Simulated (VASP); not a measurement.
Method: PBE GGA, VASP's PBE PAW potentials (set 64) (plane waves; VASP).

VASP ran on this input.

File POSCAR:
```
Cu
1
    0.0000000000     1.8381350000     1.8061460000
    1.8182140000     0.0000000000     1.8061460000
    1.8182140000     1.8381350000     0.0000000000
Cu
1
Direct
  0.0000000000   0.0000000000   0.0000000000
```

### INCAR
```
LREAL = .FALSE.   # projection in real space or not
SIGMA = 0.05   # width (eV)
GGA = PE   # PBE
ENCUT = 400
SYSTEM = Cu
NELECT = 10.9
LMAXMIX = 4   # l cut-off of mixed one-centre charges
LCHARG = .FALSE.
ISIF = 2   # forces and stress, cell fixed
ISMEAR = 0   # Gaussian
LASPH = .TRUE.   # aspherical one-centre terms
EDIFF = 1E-6   # SCF stop (eV)
NELM = 100
PREC = Accurate
ALGO = Normal   # blocked Davidson
LWAVE = .FALSE.
```

KPOINTS:
```
Automatic mesh
0
Gamma
15 15 15
0 0 0
```

POTCAR, in this order: Cu (PBE.64 set). Program: vasp_std.

The resulting files:

**OUTCAR**
```
 ion  position               nearest neighbor table
   1  0.000  0.000  0.000-
  LATTYP: Found a face centered orthorhombic cell.
 ALAT       =     3.6122920000
 B/A-ratio  =     1.0066816304
 C/A-ratio  =     1.0177111928
 Subroutine PRICEL returns:
 Original cell was already a primitive cell.
 Subroutine GETGRP returns: Found  8 space group operations
The static configuration has the point symmetry D_2h.
The dynamic configuration has the point symmetry D_2h.
 Subroutine INISYM returns: Found  8 space group operations
 Subroutine IBZKPT returns following result:
 Found    512 irreducible k-points:

 Following reciprocal coordinates:
            Coordinates               Weight
  0.000000  0.000000  0.000000      1.000000
  0.066667  0.000000  0.000000      8.000000
  0.133333 -0.000000  0.000000      8.000000
  0.200000  0.000000  0.000000      8.000000
  0.266667 -0.000000  0.000000      8.000000
  0.333333 -0.000000  0.000000      8.000000
  0.400000  0.000000  0.000000      8.000000
  0.466667 -0.000000 -0.000000      8.000000
...
```

**OSZICAR**
```
       N       E                     dE             d eps       ncg     rms          rms(c)
DAV:   1     0.293454635651E+02    0.29345E+02   -0.48657E+03  9529   0.166E+03
DAV:   2    -0.514989358063E+01   -0.34495E+02   -0.32821E+02  9258   0.178E+02
DAV:   3    -0.549039925962E+01   -0.34051E+00   -0.33958E+00 10708   0.256E+01
DAV:   4    -0.549274102144E+01   -0.23418E-02   -0.23415E-02 10845   0.188E+00
DAV:   5    -0.549276881301E+01   -0.27792E-04   -0.27791E-04 10659   0.165E-01    0.823E+00
DAV:   6    -0.498406143680E+01    0.50871E+00   -0.21995E+01  9727   0.104E+02    0.485E+00
DAV:   7    -0.445733818939E+01    0.52672E+00   -0.35282E+00  9794   0.415E+01    0.419E-01
DAV:   8    -0.445280508013E+01    0.45331E-02   -0.26647E-02 10762   0.367E+00    0.497E-01
DAV:   9    -0.444883882081E+01    0.39663E-02   -0.32263E-02  9895   0.374E+00    0.626E-02
DAV:  10    -0.444879977256E+01    0.39048E-04   -0.28604E-04 13138   0.354E-01    0.107E-02
DAV:  11    -0.444880028469E+01   -0.51212E-06   -0.12010E-06  9399   0.177E-02
   1 F= -.44488003E+01 E0= -.44485291E+01  d E =-.542453E-03
```

**OUTCAR**
```
------------------------ aborting loop because EDIFF is reached ----------------------------------------
  FORCE on cell =-STRESS in cart. coord.  units (eV):
  Direction    XX          YY          ZZ          XY          YZ          ZX
  --------------------------------------------------------------------------------------
  Total       -1.2941360     -1.3389775     -1.2641989      0.0000000      0.0000000      0.0000000
  in kB     -171.7454520   -177.6963945   -167.7724824      0.0000000      0.0000000      0.0000000
  external PRESSURE =    -172.4047763 kB  Pullay stress =       0.0000000 kB
  volume of cell :       12.07
      direct lattice vectors                 reciprocal lattice vectors
     0.000000000  1.838135000  1.806146000    -0.274995133  0.272014841  0.276832548
     1.818214000  0.000000000  1.806146000     0.274995133 -0.272014841  0.276832548
     1.818214000  1.838135000  0.000000000     0.274995133  0.272014841 -0.276832548
 POSITION                                       TOTAL-FORCE (eV/Angst)
 -----------------------------------------------------------------------------------
      0.00000      0.00000      0.00000         0.000000      0.000000      0.000000
 -----------------------------------------------------------------------------------
    total drift:                                0.000000     -0.000000      0.000000
  FREE ENERGIE OF THE ION-ELECTRON SYSTEM (eV)
  ---------------------------------------------------
  free  energy   TOTEN  =        -4.4488002847 eV

  energy  without entropy=       -4.4482578312  energy(sigma->0) =       -4.44852906
```
(Selected blocks of OUTCAR.)

The cell is charged (0.1 electron removed), with a uniform compensating background. Its total energy and pressure therefore depend on the zero chosen for the average potential, and the large negative pressure is not that of neutral copper.

The crystal is fcc Cu with its cell slightly strained to face-centred orthorhombic. The cell was not relaxed at this level. The run is one of a series of settings (ISMEAR = 0, NELECT = 10.9, SIGMA = 0.05 against the base run), some of them coarse on purpose.
